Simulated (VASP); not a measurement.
# TiNbCN (R3m) in VASP: a series of runs

The runs below take TiNbCN through single point, relaxation of cell and atoms, with PBEsol.

Everything below comes from runs of VASP 6.6.1. Logs are shortened: lines on timing, memory, paths and dates and some standing lists are left out, and cuts for length are marked.

### 1 The cell of the first run

Symmetry: R3m, No. 160, trigonal system. The conventional cell has a = 3.079 Å, b = 3.079 Å, c = 15.086 Å, α = 90.00°, β = 90.00°, γ = 120.00°. Within 2.9 Å of Ti (site symmetry 3m) lie 3 N at 2.18 Å and 3 C at 2.18 Å. Nb (site symmetry 3m) has 3 N at 2.18 Å and 3 C at 2.18 Å within 2.9 Å. Within 2.9 Å of N (site symmetry 3m) lie 3 Ti at 2.18 Å and 3 Nb at 2.18 Å. C (site symmetry 3m) has 3 Ti at 2.18 Å and 3 Nb at 2.18 Å within 2.9 Å.

### 2 Single point, PBEsol

INCAR reads:

```
SYSTEM = TiNbCN
ALGO = Normal
EDIFF = 1E-7
ENCUT = 520
GGA = PS
ISIF = 2
ISMEAR = 0
LASPH = .TRUE.
LCHARG = .FALSE.
LREAL = .FALSE.
LWAVE = .FALSE.
NBANDS = 25
NELM = 60
PREC = Accurate
SIGMA = 0.1
```

KPOINTS reads:

```
k-points
0
G
  6 6 6
  0 0 0
```

POSCAR reads:

```
TiNbCN
1.0
    4.3550000000      2.1775000000      2.1775000000
    2.1775000000      4.3550000000      2.1775000000
    2.1775000000      2.1775000000      4.3550000000
Ti Nb N C
1 1 1 1
Direct
    0.0000000000      0.0000000000      0.0000000000
    0.5000000000      0.5000000000      0.5000000000
    0.2500000000      0.2500000000      0.2500000000
    0.7500000000      0.7500000000      0.7500000000
```

Potentials or basis: VASP PAW PBE potentials, release 64 (Ti_sv, Nb_sv, N, C).

On the command line:

```
> cat potpaw_PBE.64/Ti_sv/POTCAR potpaw_PBE.64/Nb_sv/POTCAR potpaw_PBE.64/N/POTCAR potpaw_PBE.64/C/POTCAR > POTCAR
> mpirun -np 1 vasp_std > vasp.out
```

OUTCAR:

```text
SYSTEM = TiNbCN
   EDIFF = 1E-7
   ENCUT = 520
   GGA = PS
   ISIF = 2
   ISMEAR = 0
   LASPH = .TRUE.
   LREAL = .FALSE.
   NELM = 60
   PREC = Accurate

 ion  position               nearest neighbor table
   1  0.000  0.000  0.000-   4 2.18   4 2.18   4 2.18   3 2.18   3 2.18   3 2.18
   2  0.500  0.500  0.500-   3 2.18   3 2.18   3 2.18   4 2.18   4 2.18   4 2.18
   3  0.250  0.250  0.250-   1 2.18   1 2.18   1 2.18   2 2.18   2 2.18   2 2.18
   4  0.750  0.750  0.750-   2 2.18   2 2.18   2 2.18   1 2.18   1 2.18   1 2.18

  LATTYP: Found a trigonal (rhomboedric) cell.
 ALAT       =     5.3337639149
 COS(alpha) =     0.8333333333

  Lattice vectors:

 A1 = (   4.3550000000,   2.1775000000,   2.1775000000)
 A2 = (   2.1775000000,   4.3550000000,   2.1775000000)
 A3 = (   2.1775000000,   2.1775000000,   4.3550000000)

Analysis of symmetry for initial positions (statically):
=====================================================================
 Subroutine PRICEL returns:
 Original cell was already a primitive cell.

 Routine SETGRP: Setting up the symmetry group for a
 trigonal (rhombohedral) supercell.

 Subroutine GETGRP returns: Found  6 space group operations
 (whereof  6 operations were pure point group operations)
 out of a pool of 12 trial point group operations.

The static configuration has the point symmetry C_3v.

Analysis of symmetry for dynamics (positions and initial velocities):
=====================================================================
 Subroutine PRICEL returns:
 Original cell was already a primitive cell.

 Routine SETGRP: Setting up the symmetry group for a
 trigonal (rhombohedral) supercell.

 Subroutine GETGRP returns: Found  6 space group operations
 (whereof  6 operations were pure point group operations)
 out of a pool of 12 trial point group operations.

The dynamic configuration has the point symmetry C_3v.

 Subroutine INISYM returns: Found  6 space group operations
 (whereof  6 operations are pure point group operations),
 and found     1 'primitive' translations

----------------------------------------------------------------------------------------

                                     Primitive cell

  volume of cell :      41.2985

  direct lattice vectors                    reciprocal lattice vectors
     4.355000000  2.177500000  2.177500000     0.344431688 -0.114810563 -0.114810563
     2.177500000  4.355000000  2.177500000    -0.114810563  0.344431688 -0.114810563
     2.177500000  2.177500000  4.355000000    -0.114810563 -0.114810563  0.344431688

  length of vectors
     5.333763915  5.333763915  5.333763915     0.380783558  0.380783558  0.380783558

  position of ions in fractional coordinates (direct lattice)
     0.000000000  0.000000000  0.000000000
     0.500000000  0.500000000  0.500000000
     0.250000000  0.250000000  0.250000000
     0.750000000  0.750000000  0.750000000

  ion indices of the primitive-cell ions
   primitive index   ion index
                 1           1
                 2           2
                 3           3
                 4           4

----------------------------------------------------------------------------------------

 KPOINTS: k-points

Automatic generation of k-mesh.
 Grid dimensions read from file:
 generate k-points for:    6    6    6

 Generating k-lattice:

  Cartesian coordinates                     Fractional coordinates (reciprocal lattice)
     0.057405281 -0.019135094 -0.019135094     0.166666667  0.000000000  0.000000000
    -0.019135094  0.057405281 -0.019135094     0.000000000  0.166666667  0.000000000
    -0.019135094 -0.019135094  0.057405281     0.000000000  0.000000000  0.166666667

  Length of vectors
     0.063463926  0.063463926  0.063463926

  Shift w.r.t. Gamma in fractional coordinates (k-lattice)
     0.000000000  0.000000000  0.000000000

 Subroutine IBZKPT returns following result:
 ===========================================

 Found     32 irreducible k-points:

 Following reciprocal coordinates:
            Coordinates               Weight
  0.000000  0.000000  0.000000      1.000000
  0.166667 -0.000000 -0.000000      6.000000
  0.333333 -0.000000 -0.000000      6.000000
  0.500000 -0.000000 -0.000000      3.000000
  0.166667  0.166667 -0.000000      6.000000
  0.333333  0.166667 -0.000000     12.000000
[... 16 lines left out ...]
  0.500000  0.500000  0.166667      6.000000
 -0.333333  0.500000  0.166667     12.000000
 [... further k-points ...]
   k-points           NKPTS =     32   k-points in BZ     NKDIM =     32   number of bands    NBANDS=     25
   number of dos      NEDOS =    301   number of ions     NIONS =      4
   total plane-waves  NPLWV =  64000
   dimension x,y,z NGX =    40 NGY =   40 NGZ =   40
   dimension x,y,z NGXF=    80 NGYF=   80 NGZF=   80
   ions per type =               1   1   1   1
   NGX,Y,Z   is equivalent  to a cutoff of  12.47, 12.47, 12.47 a.u.
[... 62 lines left out ...]
 cond. band min:      11.9336541061   @ k =  -0.1667   0.1667   0.0000
 fundamental gap:      0.0782338361
 Fermi energy:        11.8601793289

 k-point     1 :       0.0000    0.0000    0.0000
  band No.  band energies     occupation
      1     -45.4008      2.00000
      2     -43.7894      2.00000
      3     -21.9390      2.00000
      4     -21.5795      2.00000
      5     -21.5795      2.00000
      6     -19.9689      2.00000
[... 17 lines left out ...]
     24      15.0648      0.00000
     25      16.8803      0.00000

 k-point     2 :       0.1667   -0.0000   -0.0000
  band No.  band energies     occupation
      1     -45.3887      2.00000
      2     -43.7647      2.00000
      3     -21.9037      2.00000
      4     -21.6728      2.00000
      5     -21.5999      2.00000
      6     -19.9455      2.00000
[... 17 lines left out ...]
     24      15.2000      0.00000
     25      17.7621      0.00000

 k-point     3 :       0.3333   -0.0000   -0.0000
  band No.  band energies     occupation
      1     -45.3647      2.00000
      2     -43.7148      2.00000
      3     -21.8588      2.00000
      4     -21.8305      2.00000
      5     -21.6405      2.00000
      6     -20.2217      2.00000
[... 17 lines left out ...]
     24      15.9622      0.00000
     25      17.9062      0.00000

 k-point     4 :       0.5000   -0.0000   -0.0000
  band No.  band energies     occupation
      1     -45.3526      2.00000
      2     -43.6896      2.00000
      3     -21.9462      2.00000
      4     -21.7978      2.00000
      5     -21.6606      2.00000
      6     -20.4240      2.00000
[... 17 lines left out ...]
     24      16.5921      0.00000
     25      17.7202      0.00000

 k-point     5 :       0.1667    0.1667   -0.0000
  band No.  band energies     occupation
      1     -45.3887      2.00000
      2     -43.7648      2.00000
      3     -21.9012      2.00000
      4     -21.6738      2.00000
      5     -21.6005      2.00000
      6     -19.9500      2.00000
[... 17 lines left out ...]
     24      15.2642      0.00000
     25      17.8774      0.00000

 k-point     6 :       0.3333    0.1667   -0.0000
  band No.  band energies     occupation
      1     -45.3706      2.00000
      2     -43.7274      2.00000
      3     -21.8527      2.00000
      4     -21.7948      2.00000
      5     -21.6503      2.00000
      6     -20.0720      2.00000
[... 17 lines left out ...]
     24      16.0339      0.00000
     25      17.6754      0.00000
[... 393 lines left out ...]
 k-point    21 :      -0.3333    0.3333    0.1667
  band No.  band energies     occupation
      1     -45.3526      2.00000
      2     -43.6896      2.00000
      3     -21.9094      2.00000
      4     -21.8110      2.00000
      5     -21.7123      2.00000
      6     -20.2983      2.00000
[... 17 lines left out ...]
     24      16.6262      0.00000
     25      18.0526      0.00000

 k-point    22 :      -0.1667    0.3333    0.1667
  band No.  band energies     occupation
      1     -45.3527      2.00000
      2     -43.6894      2.00000
      3     -21.9054      2.00000
      4     -21.8137      2.00000
      5     -21.7132      2.00000
      6     -20.3052      2.00000
[... 17 lines left out ...]
     24      16.3009      0.00000
     25      17.4523      0.00000

 k-point    23 :       0.5000    0.5000    0.1667
  band No.  band energies     occupation
      1     -45.3644      2.00000
      2     -43.7151      2.00000
      3     -21.8735      2.00000
      4     -21.8375      2.00000
      5     -21.6429      2.00000
      6     -20.1971      2.00000
[... 17 lines left out ...]
     24      16.5030      0.00000
     25      17.9542      0.00000

 k-point    24 :      -0.3333    0.5000    0.1667
  band No.  band energies     occupation
      1     -45.3526      2.00000
      2     -43.6895      2.00000
      3     -21.9153      2.00000
      4     -21.8185      2.00000
      5     -21.7122      2.00000
      6     -20.2884      2.00000
[... 17 lines left out ...]
     24      16.5790      0.00000
     25      18.0577      0.00000

 [... further k-points ...]
[... 5 lines left out ...]
  --------------------------------------------------------------------------------------
  -------------------------------------------------------------------------------------
  Total       -0.6874285     -0.6874285     -0.6874285     -0.0389522     -0.0389522     -0.0389522
  in kB      -26.6688103    -26.6688103    -26.6688103     -1.5111502     -1.5111502     -1.5111502
  external PRESSURE =     -26.6688103 kB  Pullay stress =       0.0000000 kB

 VOLUME and BASIS-vectors are now :
 -----------------------------------------------------------------------------
  energy-cutoff  :      520.00
  volume of cell :       41.30
      direct lattice vectors                 reciprocal lattice vectors
     4.355000000  2.177500000  2.177500000     0.344431688 -0.114810563 -0.114810563
     2.177500000  4.355000000  2.177500000    -0.114810563  0.344431688 -0.114810563
     2.177500000  2.177500000  4.355000000    -0.114810563 -0.114810563  0.344431688

 POSITION                                       TOTAL-FORCE (eV/Angst)
 -----------------------------------------------------------------------------------
      0.00000      0.00000      0.00000         0.382649      0.382649      0.382649
      4.35500      4.35500      4.35500        -0.390384     -0.390384     -0.390384
      2.17750      2.17750      2.17750         0.485152      0.485152      0.485152
      6.53250      6.53250      6.53250        -0.477417     -0.477417     -0.477417
 -----------------------------------------------------------------------------------
    total drift:                               -0.000022     -0.000022     -0.000022

  FREE ENERGIE OF THE ION-ELECTRON SYSTEM (eV)
  ---------------------------------------------------
  free  energy   TOTEN  =       -42.2960908811 eV

  energy  without entropy=      -42.2850556163  energy(sigma->0) =      -42.29057325
```

Run time: 63 s. Hardware: 1 thread of Intel Xeon Platinum 8488C (Sapphire Rapids), shared host; peak memory 0.26 GiB.

Results:

```
Free energy            : -42.2961 eV
Pressure               : -2.7 GPa
Largest force          : 0.840 eV/Å
Band gap on the k mesh : zero (bands 17 and 18 overlap by 1.40 eV)
```

Forces on the atoms (eV/Å):
```
Ti   0.383  0.383  0.383
Nb  -0.390 -0.390 -0.390
N    0.485  0.485  0.485
C   -0.477 -0.477 -0.477
```

Levels at points of the mesh, in eV from the Fermi level:
| k point | band 15 | band 16 | band 17 | band 18 | band 19 | band 20 |
| --- | --- | --- | --- | --- | --- | --- |
| (0.00, 0.00, 0.00) | -1.02 | -1.02 | -0.78 | -0.78 | -0.76 | 0.65 |
| (0.50, 0.00, 0.00) | -4.01 | -3.11 | -0.54 | 0.00 | 2.16 | 2.47 |
| (0.50, 0.50, 0.00) | -3.54 | -2.13 | -1.97 | 1.92 | 1.99 | 2.01 |
| (0.50, 0.50, 0.50) | -3.09 | -3.09 | 0.28 | 0.28 | 0.64 | 0.68 |

Caveat: the k points lie up to 0.40 Å⁻¹ apart, too coarse for converged energies and pressures of a metal; the PAW data sets were made with another functional, which shifts forces and pressure a little.

### 3 Single point, PBEsol

This run uses another cell than the first one, of 10.21 Å³/atom.

INCAR reads:

```
ALGO = Normal
EDIFF = 1E-6
ENCUT = 520
GGA = PS
ISIF = 2
ISMEAR = 0
LASPH = True
LCHARG = True
LELF = True
LREAL = False
LVHAR = True
LWAVE = False
NBANDS = 25
NELM = 80
PREC = Accurate
SIGMA = 0.1
```

KPOINTS reads:

```
k-points
0
Gamma
  12 12 12
```

POSCAR reads:

```
TiNbCN
1.0
    4.3453150655      2.1793820546      2.1793820546
    2.1793820546      4.3453150655      2.1793820546
    2.1793820546      2.1793820546      4.3453150655
Ti Nb N C
1 1 1 1
Direct
    0.0025229516      0.0025229516      0.0025229516
    0.4979071028      0.4979071028      0.4979071028
    0.2528441613      0.2528441613      0.2528441613
    0.7467257843      0.7467257843      0.7467257843
```

Potentials or basis: VASP PAW PBE potentials, release 64 (Ti_sv, Nb_sv, N, C).

On the command line:

```
> cat potpaw_PBE.64/Ti_sv/POTCAR potpaw_PBE.64/Nb_sv/POTCAR potpaw_PBE.64/N/POTCAR potpaw_PBE.64/C/POTCAR > POTCAR
> mpirun -np 1 vasp_std > vasp.out
```

Wall time 6.1 min (1 thread of Intel Xeon Platinum 8488C (Sapphire Rapids), shared host); peak memory 0.4 GiB.

The run converged. Its results:

```
Free energy            : -42.3475 eV
Pressure               : -0.1 GPa
Largest force          : 0.040 eV/Å
Band gap on the k mesh : zero (bands 17 and 18 overlap by 1.77 eV)
```

Forces on the atoms (eV/Å):
```
Ti   0.000  0.000  0.000
Nb   0.004  0.004  0.004
N   -0.023 -0.023 -0.023
C    0.019  0.019  0.019
```

Levels at points of the mesh, in eV from the Fermi level:
```
           k point  band 13  band 14  band 15  band 16  band 17  band 18  band 19  band 20  band 21  band 22
(0.00, 0.00, 0.00)    -5.33    -1.27    -1.10    -1.10    -0.87    -0.86    -0.86     0.62     0.62     2.10
(0.50, 0.00, 0.00)    -5.49    -4.74    -4.05    -3.37    -0.93     0.26     2.17     2.56     2.91     3.59
(0.50, 0.50, 0.00)    -5.36    -4.40    -3.70    -2.20    -2.09     1.90     2.02     2.11     2.77     3.16
(0.50, 0.50, 0.50)    -4.55    -4.55    -3.44    -3.44     0.19     0.19     0.63     0.77     0.77     1.23
```

Caveat: the PAW data sets were made with another functional, which shifts forces and pressure a little.

### 4 Relaxation of cell and atoms, PBEsol

INCAR reads:

```
PREC = Accurate
ENCUT = 600
EDIFF = 1E-6
ISMEAR = 0
SIGMA = 0.1
LREAL = F
LASPH = T
NELM = 80
ALGO = Normal
ISIF = 3
LWAVE = F
LCHARG = F
GGA = PS
IBRION = 2
NSW = 100
EDIFFG = -0.005
```

KPOINTS reads:

```
regular mesh
0
Gamma
  12 12 12
```

POSCAR reads:

```
TiNbCN
1.0
    4.3550000000      2.1775000000      2.1775000000
    2.1775000000      4.3550000000      2.1775000000
    2.1775000000      2.1775000000      4.3550000000
Ti Nb N C
1 1 1 1
Direct
    0.0000000000      0.0000000000      0.0000000000
    0.5000000000      0.5000000000      0.5000000000
    0.2500000000      0.2500000000      0.2500000000
    0.7500000000      0.7500000000      0.7500000000
```

On the command line:

```
> cat potpaw_PBE.64/Ti_sv/POTCAR potpaw_PBE.64/Nb_sv/POTCAR potpaw_PBE.64/N/POTCAR potpaw_PBE.64/C/POTCAR > POTCAR
> mpirun -np 1 vasp_std > vasp.out
```

Run time: 38 min. Hardware: 1 thread of Intel Xeon Platinum 8488C (Sapphire Rapids), shared host; peak memory 0.52 GiB.

Results (log left out):

| Property | Result |
| --- | --- |
| Free energy | -42.3512 eV |
| Relaxed volume | 10.20 Å³/atom |
| Relaxed cell | a = 5.325 Å, b = 5.325 Å, c = 5.325 Å, α = 33.43°, β = 33.43°, γ = 33.43° |
| Space group after relaxing (to 0.1 Å) | R3m (No. 160) |
| Energy gained by relaxing | 17.6 meV/atom |
| Ionic steps | 10 |
| Pressure after relaxing | 0.0 GPa |
| Largest force after relaxing | 0.004 eV/Å |
| Band gap on the k mesh | zero (bands 17 and 18 overlap by 1.78 eV) |

Forces in eV/Å, atoms in the order of the input:
```
Ti   0.002  0.002  0.002
Nb   0.002  0.002  0.002
N   -0.002 -0.002 -0.002
C   -0.002 -0.002 -0.002
```

Step by step:
```csv
step,energy change (eV),largest force (eV/Å),pressure (GPa),volume (Å³)
1,0.0000,0.8441,-2.73,41.30
2,-0.0603,0.2154,4.40,40.26
3,-0.0621,0.3155,3.29,40.40
4,-0.0597,0.2714,-3.94,41.35
5,-0.0695,0.0787,-0.18,40.84
6,-0.0703,0.0216,-0.04,40.81
7,-0.0703,0.0185,-0.01,40.81
8,-0.0703,0.0148,0.00,40.81
9,-0.0703,0.0124,-0.04,40.81
10,-0.0703,0.0043,0.04,40.80
```

Final structure:
```xyz
4
Lattice="4.3435 2.1779 2.1779 2.1779 4.3435 2.1779 2.1779 2.1779 4.3435" Properties=species:S:1:pos:R:3 pbc="T T T"
Ti    0.0220    0.0220    0.0220
Nb    4.3316    4.3316    4.3316
N     2.1984    2.1984    2.1984
C     6.4970    6.4970    6.4970
```

Levels at points of the mesh, in eV from the Fermi level:
| k point | band 13 | band 14 | band 15 | band 16 | band 17 | band 18 | band 19 | band 20 | band 21 |
| --- | --- | --- | --- | --- | --- | --- | --- | --- | --- |
| (0.00, 0.00, 0.00) | -5.34 | -1.27 | -1.10 | -1.10 | -0.87 | -0.86 | -0.86 | 0.62 | 0.62 |
| (0.50, 0.00, 0.00) | -5.49 | -4.75 | -4.06 | -3.38 | -0.92 | 0.26 | 2.17 | 2.56 | 2.91 |
| (0.50, 0.50, 0.00) | -5.37 | -4.40 | -3.70 | -2.20 | -2.09 | 1.90 | 2.02 | 2.11 | 2.77 |
| (0.50, 0.50, 0.50) | -4.56 | -4.56 | -3.44 | -3.44 | 0.18 | 0.18 | 0.63 | 0.77 | 0.77 |

Caveat: the PAW data sets were made with another functional, which shifts forces and pressure a little.

### 5 Overview

| task | cell | k mesh | cutoff (eV) | gap on the mesh (eV) | pressure (GPa) | largest force (eV/Å) |
| --- | --- | --- | --- | --- | --- | --- |
| single point | a = 5.334 Å, angles 33.6°, 4 atoms, atomic positions A | 6 × 6 × 6 | 520 | none | -2.7 | 0.84 |
| single point | a = 5.327 Å, angles 33.4°, 4 atoms, atomic positions B | 12 × 12 × 12 | 520 | none | -0.1 | 0.04 |
| relaxation of cell and atoms | relaxed from a = 5.334 Å, angles 33.6°, 4 atoms, atomic positions A | 12 × 12 × 12 | 600 | none | 0.0 | - |

Alike in all rows: level PBEsol; potentials or basis VASP PAW PBE potentials, release 64 (Ti_sv, Nb_sv, N, C); no spin polarisation; smearing gaussian 0.1 eV.

Caveats: some runs use coarse meshes; the PAW data sets were made with another functional, which shifts forces and pressure a little.

Absolute energies hang on the potentials; compare differences alone.
